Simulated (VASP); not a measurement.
Computed with PBEsol GGA, VASP's PBE PAW potentials (set 64) (plane waves; VASP).

Input for VASP

File POSCAR:
```
ZrCl2
1
    1.6796991055     0.9697747451     6.6273025871
   -1.6796991055     0.9697747451     6.6273025871
    0.0000000000    -1.9395494903     6.6273025871
Zr Cl
1 2
Direct
  0.0000771970   0.0000771970   0.0000771970
  0.4186940708   0.4186940708   0.4186940708
  0.2481217323   0.2481217323   0.2481217323
```

INCAR:
```
# general
SYSTEM =ZrCl2
PREC   =Accurate
ENCUT  =400
LREAL  =.FALSE.
LASPH  =.TRUE.

# electronic loop
EDIFF  =1E-7
NELM   =100
ALGO   =Normal
LMAXMIX=4

# smearing
ISMEAR =-5

# functional
GGA    =PS

# ions
ISIF   =2

# output
LWAVE  =.FALSE.
LCHARG =.TRUE.
LORBIT =11
NEDOS  =601

# other
LEFG   =.TRUE.
```

KPOINTS:
```
Automatic mesh
0
Gamma
  9 9 9
```

POTCAR, in this order: Zr_sv Cl (PBE.64 set). Program: vasp_std.

What VASP printed:

OSZICAR:
```
       N       E                     dE             d eps       ncg     rms          rms(c)
DAV:   1     0.186264559508E+03    0.18626E+03   -0.11808E+04  2898   0.117E+03
DAV:   2    -0.941802091419E+01   -0.19568E+03   -0.19400E+03  3835   0.307E+02
DAV:   3    -0.187256848389E+02   -0.93077E+01   -0.92803E+01  4656   0.667E+01
DAV:   4    -0.189516507258E+02   -0.22597E+00   -0.22581E+00  4384   0.877E+00
DAV:   5    -0.189564073212E+02   -0.47566E-02   -0.47559E-02  4451   0.111E+00    0.164E+01
DAV:   6    -0.184105083198E+02    0.54590E+00   -0.12840E+00  3715   0.794E+00    0.767E+00
DAV:   7    -0.183294737684E+02    0.81035E-01   -0.55413E-01  4218   0.464E+00    0.137E+00
DAV:   8    -0.183279731260E+02    0.15006E-02   -0.32161E-02  3535   0.141E+00    0.767E-01
DAV:   9    -0.183278963568E+02    0.76769E-04   -0.16856E-03  4713   0.309E-01    0.412E-01
DAV:  10    -0.183280401491E+02   -0.14379E-03   -0.70606E-04  3123   0.205E-01    0.801E-02
DAV:  11    -0.183281045150E+02   -0.64366E-04   -0.70660E-05  3946   0.601E-02    0.230E-02
DAV:  12    -0.183281231461E+02   -0.18631E-04   -0.17810E-05  3734   0.301E-02    0.638E-03
DAV:  13    -0.183281275194E+02   -0.43733E-05   -0.58081E-06  3344   0.145E-02    0.346E-03
DAV:  14    -0.183281276968E+02   -0.17745E-06   -0.41912E-07  3998   0.428E-03    0.976E-04
DAV:  15    -0.183281277277E+02   -0.30866E-07   -0.43267E-08  2018   0.141E-03
   1 F= -.18328128E+02 E0= -.18328128E+02  d E =0.000000E+00
```

File OUTCAR:
```
------------------------ aborting loop because EDIFF is reached ----------------------------------------
  FORCE on cell =-STRESS in cart. coord.  units (eV):
  Direction    XX          YY          ZZ          XY          YZ          ZX
  --------------------------------------------------------------------------------------
  Total        0.0278223      0.0278223      0.0600913     -0.0000000     -0.0000000      0.0000000
  in kB        0.6881976      0.6881976      1.4863874     -0.0000000     -0.0000000      0.0000000
  external PRESSURE =       0.9542609 kB  Pullay stress =       0.0000000 kB
  volume of cell :       64.77
      direct lattice vectors                 reciprocal lattice vectors
     1.679699105  0.969774745  6.627302587     0.297672362  0.171861216  0.050296984
    -1.679699105  0.969774745  6.627302587    -0.297672362  0.171861216  0.050296984
     0.000000000 -1.939549490  6.627302587     0.000000000 -0.343722431  0.050296984
 POSITION                                       TOTAL-FORCE (eV/Angst)
 -----------------------------------------------------------------------------------
      0.00000     -0.00000      0.00153         0.000000     -0.000000      0.000680
      0.00000     -0.00000      8.32444         0.000000      0.000000     -0.010293
      0.00000     -0.00000      4.93313         0.000000     -0.000000      0.009613
 -----------------------------------------------------------------------------------
    total drift:                               -0.000000      0.000000      0.000009
  FREE ENERGIE OF THE ION-ELECTRON SYSTEM (eV)
  ---------------------------------------------------
  free  energy   TOTEN  =       -18.3281277277 eV

  energy  without entropy=      -18.3281277277  energy(sigma->0) =      -18.32812773

 total charge

# of ion       s       p       d       tot
------------------------------------------
    1        2.133   5.984   1.704   9.820
    2        1.591   3.510   0.000   5.100
    3        1.590   3.510   0.000   5.100
--------------------------------------------------
tot          5.314  13.004   1.704  20.021
```
(Selected blocks of OUTCAR.)

**OUTCAR**
```
 val. band max:        6.6296391581   @ k =  -0.2222   0.4444   0.1111

 cond. band min:       7.4548829159   @ k =  -0.1111   0.1111   0.0000


 Fermi energy:         6.6418140862

 k-point     1 :       0.0000    0.0000    0.0000
  band No.  band energies     occupation
      1     -42.7512      2.00000
      2     -21.1171      2.00000
      3     -20.5681      2.00000
      4     -20.5681      2.00000
      5     -11.3469      2.00000
      6     -10.5278      2.00000
      7      -1.0309      2.00000
      8       2.0072      2.00000
      9       2.0668      2.00000
     10       2.0668      2.00000
     11       2.2867      2.00000
     12       2.2867      2.00000
     13       5.8442      2.00000
     14       7.8853      0.00000
     15       7.8853      0.00000
     16       8.6799      0.00000
     17       8.6820      0.00000

 k-point     2 :       0.1111    0.0000    0.0000
  band No.  band energies     occupation
      1     -42.7444      2.00000
      2     -21.0974      2.00000
      3     -20.6421      2.00000
      4     -20.5832      2.00000
      5     -11.2387      2.00000
      6     -10.5140      2.00000
      7      -0.8688      2.00000
      8       1.6079      2.00000
      9       1.7117      2.00000
     10       2.0821      2.00000
     11       2.1358      2.00000
     12       2.1749      2.00000
     13       5.9080      2.00000
     14       7.6521      0.00000
     15       8.0330      0.00000
     16       8.6819      0.00000
     17       8.8717      0.00000

 k-point     3 :       0.2222    0.0000    0.0000
  band No.  band energies     occupation
      1     -42.7270      2.00000
      2     -21.0470      2.00000
      3     -20.8241      2.00000
      4     -20.6211      2.00000
      5     -10.9590      2.00000
      6     -10.4777      2.00000
      7      -0.4932      2.00000
      8       0.6883      2.00000
      9       1.0155      2.00000
     10       1.7872      2.00000
     11       1.9325      2.00000
...
```

Without a dispersion term in the relaxation, distances and binding between the weakly bound layers, chains or molecules are unreliable, and so is what depends on them.

The structure comes from a computed database's ZrCl2 entry (R3m); how it stands against other phases isn't given here. It was relaxed first.
